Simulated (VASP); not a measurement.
Calculation: r2SCAN meta-GGA, VASP's PBE PAW potentials (set 64) (plane waves; VASP).

Input for VASP

### INCAR
```
SYSTEM = ZrCl2
PREC = Accurate
ENCUT = 400
EDIFF = 1E-6
NELM = 100
ALGO = Normal
LREAL = .FALSE.
LASPH = .TRUE.
ISMEAR = 0
SIGMA = 0.05
METAGGA = R2SCAN
LMIXTAU = .TRUE.
LMAXMIX = 4
LWAVE = .FALSE.
LCHARG = .FALSE.
IBRION = 2
ISIF = 3
NSW = 60
EDIFFG = -0.02
```

**POSCAR**
```
ZrCl2
1
    1.7002672101     0.9816497464     6.6645871622
   -1.7002672101     0.9816497464     6.6645871622
    0.0000000000    -1.9632994928     6.6645871622
Zr Cl
1 2
Direct
  0.0000742439   0.0000742439   0.0000742439
  0.4191269883   0.4191269883   0.4191269883
  0.2476917680   0.2476917680   0.2476917680
```

### KPOINTS
```
Regular mesh
0
gamma
7 7 7
0 0 0
```

POTCAR, in this order: Zr_sv Cl (PBE.64 set). Program: vasp_std.

The run wrote:

### OUTCAR
```
 ion  position               nearest neighbor table
   1  0.000  0.000  0.000-   3 2.61   3 2.61   3 2.61   2 2.61   2 2.61   2 2.61
   2  0.419  0.419  0.419-   1 2.61   1 2.61   1 2.61
   3  0.248  0.248  0.248-   1 2.61   1 2.61   1 2.61
  LATTYP: Found a trigonal (rhomboedric) cell.
 ALAT       =     6.9477526476
 COS(alpha) =     0.8802223833
 Subroutine PRICEL returns:
 Original cell was already a primitive cell.
 Subroutine GETGRP returns: Found  6 space group operations
The static configuration has the point symmetry C_3v.
The dynamic configuration has the point symmetry C_3v.
 Subroutine INISYM returns: Found  6 space group operations
 Subroutine IBZKPT returns following result:
 Found     44 irreducible k-points:

 Following reciprocal coordinates:
            Coordinates               Weight
  0.000000  0.000000  0.000000      1.000000
  0.142857  0.000000 -0.000000      6.000000
  0.285714  0.000000  0.000000      6.000000
  0.428571 -0.000000  0.000000      6.000000
  0.142857  0.142857 -0.000000      6.000000
  0.285714  0.142857 -0.000000     12.000000
  0.428571  0.142857 -0.000000     12.000000
 -0.428571  0.142857 -0.000000     12.000000
 -0.285714  0.142857  0.000000     12.000000
 -0.142857  0.142857  0.000000      6.000000
  0.285714  0.285714  0.000000      6.000000
  0.428571  0.285714  0.000000     12.000000
 -0.428571  0.285714  0.000000     12.000000
 -0.285714  0.285714  0.000000      6.000000
  0.428571  0.428571  0.000000      6.000000
 -0.428571  0.428571  0.000000      6.000000
  0.142857  0.142857  0.142857      2.000000
  0.285714  0.142857  0.142857      6.000000
  0.428571  0.142857  0.142857      6.000000
 -0.428571  0.142857  0.142857      6.000000
 -0.285714  0.142857  0.142857      6.000000
 -0.142857  0.142857  0.142857      6.000000
...
```

**OSZICAR**
```
       N       E                     dE             d eps       ncg     rms          rms(c)
DAV:   1     0.158416399203E+03    0.15842E+03   -0.12101E+04  1496   0.120E+03
DAV:   2    -0.400486451896E+02   -0.19847E+03   -0.19632E+03  1961   0.311E+02
DAV:   3    -0.502578998663E+02   -0.10209E+02   -0.10171E+02  2416   0.687E+01
DAV:   4    -0.505544594163E+02   -0.29656E+00   -0.29610E+00  2293   0.971E+00
DAV:   5    -0.505621649093E+02   -0.77055E-02   -0.77044E-02  2388   0.133E+00    0.168E+01
DAV:   6    -0.439759758296E+02    0.65862E+01   -0.58073E+00  2253   0.168E+01    0.694E+00
DAV:   7    -0.393778759487E+02    0.45981E+01   -0.25766E+00  1835   0.106E+01    0.151E+00
DAV:   8    -0.401383767432E+02   -0.76050E+00   -0.17044E+00  1682   0.978E+00    0.241E+00
DAV:   9    -0.403268398263E+02   -0.18846E+00   -0.97856E-02  1950   0.275E+00    0.169E+00
DAV:  10    -0.405164825512E+02   -0.18964E+00   -0.75799E-02  1635   0.221E+00    0.383E-01
DAV:  11    -0.406789362643E+02   -0.16245E+00   -0.78625E-02  1561   0.266E+00    0.182E-01
DAV:  12    -0.406786285958E+02    0.30767E-03   -0.22422E-03  2336   0.373E-01    0.161E-01
DAV:  13    -0.406842856280E+02   -0.56570E-02   -0.48208E-03  1612   0.593E-01    0.168E-01
DAV:  14    -0.406847150242E+02   -0.42940E-03   -0.25514E-03  1727   0.401E-01    0.137E-01
DAV:  15    -0.406845741723E+02    0.14085E-03   -0.86016E-04  1528   0.253E-01    0.748E-02
DAV:  16    -0.406848673260E+02   -0.29315E-03   -0.38662E-04  1906   0.138E-01    0.426E-02
DAV:  17    -0.406848660604E+02    0.12656E-05   -0.77463E-05  1709   0.750E-02    0.280E-02
DAV:  18    -0.406848978678E+02   -0.31807E-04   -0.36193E-05  1849   0.460E-02    0.206E-02
DAV:  19    -0.406849061555E+02   -0.82877E-05   -0.92410E-06  1587   0.286E-02    0.859E-03
DAV:  20    -0.406849082731E+02   -0.21176E-05   -0.24100E-06  1505   0.113E-02    0.615E-03
DAV:  21    -0.406849103825E+02   -0.21094E-05   -0.23867E-06  1162   0.149E-02    0.246E-03
DAV:  22    -0.406849103690E+02    0.13543E-07   -0.19651E-07   760   0.361E-03
   1 F= -.40684910E+02 E0= -.40684910E+02  d E =-.406849E+02
```

### OUTCAR
```
------------------------ aborting loop because EDIFF is reached ----------------------------------------
  FORCE on cell =-STRESS in cart. coord.  units (eV):
  Direction    XX          YY          ZZ          XY          YZ          ZX
  --------------------------------------------------------------------------------------
  Total        0.0101465      0.0101465     -0.0107358      0.0000000      0.0000000     -0.0000000
  in kB        0.2435736      0.2435736     -0.2577193      0.0000000      0.0000000     -0.0000000
  external PRESSURE =       0.0764759 kB  Pullay stress =       0.0000000 kB
  volume of cell :       66.74
      direct lattice vectors                 reciprocal lattice vectors
     1.700267210  0.981649746  6.664587162     0.294071424  0.169782213  0.050015601
    -1.700267210  0.981649746  6.664587162    -0.294071424  0.169782213  0.050015601
     0.000000000 -1.963299493  6.664587162     0.000000000 -0.339564427  0.050015601
 POSITION                                       TOTAL-FORCE (eV/Angst)
 -----------------------------------------------------------------------------------
      0.00000      0.00000      0.00148         0.000000     -0.000000     -0.000142
      0.00000      0.00000      8.37993         0.000000      0.000000     -0.012257
      0.00000      0.00000      4.95229         0.000000     -0.000000      0.012399
 -----------------------------------------------------------------------------------
    total drift:                               -0.000000      0.000000      0.000156
  FREE ENERGIE OF THE ION-ELECTRON SYSTEM (eV)
  ---------------------------------------------------
  free  energy   TOTEN  =       -40.6849103690 eV

  energy  without entropy=      -40.6849103690  energy(sigma->0) =      -40.68491037

 reached required accuracy - stopping structural energy minimisation
```
(Selected blocks of OUTCAR.)

**OUTCAR**
```
 val. band max:        6.0819895192   @ k =  -0.2857   0.4286   0.1429

 cond. band min:       7.3427926559   @ k =  -0.1429   0.1429   0.0000


 Fermi energy:         6.3763622922

 k-point     1 :       0.0000    0.0000    0.0000
  band No.  band energies     occupation
      1     -45.0171      2.00000
      2     -22.6039      2.00000
      3     -22.1155      2.00000
      4     -22.1155      2.00000
      5     -12.4114      2.00000
      6     -11.6621      2.00000
      7      -1.4895      2.00000
      8       1.4440      2.00000
      9       1.5096      2.00000
     10       1.5096      2.00000
     11       1.7111      2.00000
     12       1.7111      2.00000
     13       5.5856      2.00000
     14       7.6441      0.00000
     15       7.6441      0.00000
     16       8.6241      0.00000
     17       8.6241      0.00000

 k-point     2 :       0.1429    0.0000   -0.0000
  band No.  band energies     occupation
      1     -45.0074      2.00000
      2     -22.5763      2.00000
      3     -22.2207      2.00000
      4     -22.1372      2.00000
      5     -12.2505      2.00000
      6     -11.6376      2.00000
      7      -1.2392      2.00000
      8       0.8426      2.00000
      9       1.0229      2.00000
     10       1.4864      2.00000
     11       1.5292      2.00000
     12       1.5312      2.00000
     13       5.6277      2.00000
     14       7.4110      0.00000
     15       7.9024      0.00000
     16       8.6698      0.00000
     17       8.8938      0.00000

 k-point     3 :       0.2857    0.0000    0.0000
  band No.  band energies     occupation
      1     -44.9854      2.00000
      2     -22.5134      2.00000
      3     -22.4487      2.00000
      4     -22.1857      2.00000
      5     -11.8777      2.00000
      6     -11.5796      2.00000
      7      -0.8041      2.00000
      8      -0.2453      2.00000
      9       0.1246      2.00000
     10       1.0571      2.00000
     11       1.2424      2.00000
...
```

The structure comes from a computed database's ZrCl2 entry (R3m); how it stands against other phases isn't given here. It was relaxed first. The start is the result of an earlier pass.
